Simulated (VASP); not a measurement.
VASP runs on La₂O₃ (space group P-3m1) share one base input (PBE GGA, plane waves, VASP's PBE PAW potentials (set 64)) and change the settings named in each case.

**INCAR**
```
SYSTEM  =  La2O3
PREC  =  Accurate; ENCUT  =  400; LREAL  =  .False.
LASPH  =  .True.
EDIFF  =  1E-6; NELM  =  100; ALGO  =  Normal
LMAXMIX  =  6
ISMEAR  =  0; SIGMA  =  0.01
GGA  =  PE
ISIF  =  2
LWAVE  =  .False.; LCHARG  =  .False.
```

KPOINTS:
```
Automatic
0
Gamma
7 7 4
0 0 0
```

### POSCAR
```
La2O3
1
    3.9590820000     0.0000000000     0.0000000000
   -1.9795410000     3.4286650000     0.0000000000
    0.0000000000     0.0000000000     6.1559560000
La O
2 3
Direct
  0.6666670000   0.3333330000   0.7537600000
  0.3333330000   0.6666670000   0.2462400000
  0.6666670000   0.3333330000   0.3541100000
  0.3333330000   0.6666670000   0.6458900000
  0.0000000000   0.0000000000   0.0000000000
```

POTCAR, in this order: La O (PBE.64 set). Program: vasp_std.

```tsv
change	E(σ→0) (eV/atom)	pressure (GPa)	largest force (eV/Å)
base run	-8.3747	-4.74	0.158
GGA = PS	-8.7372	-9.48	0.262
GGA_COMPAT = .FALSE., LNONCOLLINEAR = .TRUE., LSORBIT = .TRUE., MAGMOM = 0.0 0.0 0.0 0.0 0.0 0.0 0.0 0.0 0.0 0.0 0.0 0.0 0.0 0.0 0.0, program vasp_ncl	-8.4895	(withheld)	(withheld)
KPOINTS 4×4×2 Γ-centred mesh	-8.3738	-4.75	0.166
```

### Question
Fill in the missing entries.

### Answer

- GGA_COMPAT = .FALSE., LNONCOLLINEAR = .TRUE., LSORBIT = .TRUE., MAGMOM = 0.0 0.0 0.0 0.0 0.0 0.0 0.0 0.0 0.0 0.0 0.0 0.0 0.0 0.0 0.0, program vasp_ncl, pressure (GPa): -4.77
- GGA_COMPAT = .FALSE., LNONCOLLINEAR = .TRUE., LSORBIT = .TRUE., MAGMOM = 0.0 0.0 0.0 0.0 0.0 0.0 0.0 0.0 0.0 0.0 0.0 0.0 0.0 0.0 0.0, program vasp_ncl, largest force (eV/Å): 0.160

Energies of different potentials or functionals have different zeros.  At 400 eV the pressure can carry a Pulay error.

Left out are runs that ran out of time, are held back, or changed the cell or the kind of run, fixed moments of cells without a moment, rows past the twelfth, gaps on odd meshes, pressures of charged cells and columns that move by less than the noise.

The structure comes from a computed database's La2O3 entry; how it stands against other phases isn't given here. The cell was not relaxed at this level, forces remain on its atoms, its lattice was scaled by up to 2.5 %.
